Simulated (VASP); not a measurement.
A hop in Al (fcc): Si adatom between hollow sites of the close-packed face, in a supercell of 28 atoms. Nudged elastic band with 3 images between relaxed ends, without a climbing image, so the barrier is a lower bound. Computed with PBE GGA, VASP's PBE PAW potentials (set 64) (plane waves; VASP). Numerical set-up: PREC = Normal, LREAL = Auto, ISYM = 0, 400 eV cut-off, 2×2×1 Monkhorst-Pack mesh, first-order Methfessel-Paxton smearing of 0.10 eV, potentials Al Si.

The cell holds a wide vacuum, so values per volume refer to the whole cell.

First end (POSCAR):

```
Al27Si
1.0
     8.561153    0.000000    0.000000
     4.280577    7.414177    0.000000
     0.000000    0.000000   20.940951
Al Si
27 1
Direct
     0.111110    0.111111    0.445429
     0.444138    0.115079    0.444169
     0.774117    0.115079    0.444169
     0.115079    0.444137    0.444169
     0.444445    0.444444    0.439890
     0.774117    0.444137    0.444169
     0.115080    0.774115    0.444169
     0.444138    0.774116    0.444169
     0.777778    0.777777    0.443374
     0.889487    0.221923    0.554570
     0.221923    0.221923    0.554571
     0.553230    0.226874    0.557233
     0.888434    0.556464    0.553224
     0.226875    0.553229    0.557233
     0.553229    0.553229    0.557233
     0.888435    0.888436    0.553223
     0.221923    0.889488    0.554571
     0.556463    0.888435    0.553223
     0.998869    0.998869    0.662718
     0.335595    0.998869    0.662718
     0.667581    0.998171    0.662917
     0.998872    0.335593    0.662718
     0.328939    0.328941    0.671755
     0.675450    0.328943    0.671756
     0.998168    0.667583    0.662917
     0.328940    0.675452    0.671756
     0.667583    0.667581    0.662916
     0.444446    0.444445    0.756509
```

Last end:

```
Al27Si
1.0
     8.561153    0.000000    0.000000
     4.280577    7.414177    0.000000
     0.000000    0.000000   20.940951
Al Si
27 1
Direct
     0.109536    0.109536    0.445287
     0.447595    0.109535    0.445287
     0.776219    0.114228    0.443507
     0.109535    0.447595    0.445287
     0.446195    0.446195    0.442077
     0.774277    0.446195    0.442077
     0.114228    0.776219    0.443507
     0.446195    0.774277    0.442077
     0.776219    0.776219    0.443507
     0.887546    0.224909    0.555518
     0.222222    0.222222    0.554394
     0.554212    0.224909    0.555518
     0.887546    0.554212    0.555518
     0.224909    0.554212    0.555518
     0.555556    0.555556    0.555928
     0.888889    0.888889    0.555170
     0.224909    0.887546    0.555518
     0.554212    0.887546    0.555518
     1.000193    1.000193    0.664749
     0.331182    1.004303    0.664661
     0.666281    1.000193    0.664749
     1.004302    0.331182    0.664661
     0.331183    0.331183    0.664661
     0.675177    0.316315    0.669046
     1.000193    0.666281    0.664749
     0.316315    0.675177    0.669046
     0.675176    0.675176    0.669046
     0.555556    0.555555    0.750884
```

**Question.** Predict the energy profile and the barrier.

**Answer.** 
```json
[
 {"image": "0", "path length (Å)": "0.00", "E − E(first end) (eV)": "0.000"},
 {"image": "1", "path length (Å)": "0.51", "E − E(first end) (eV)": "0.054"},
 {"image": "2", "path length (Å)": "1.03", "E − E(first end) (eV)": "0.083"},
 {"image": "3", "path length (Å)": "1.54", "E − E(first end) (eV)": "0.080"},
 {"image": "4", "path length (Å)": "2.06", "E − E(first end) (eV)": "0.038"}
]
```
The highest image is number 2 (counting the first end as 0), 1.03 Å along the path. The barrier is 0.08 eV forward and 0.04 eV back; the ends differ by 0.04 eV.

The slab is only three Al layers thick and the k-mesh is coarse for a metal, so energy differences this small may shift with thicker slabs and denser meshes.
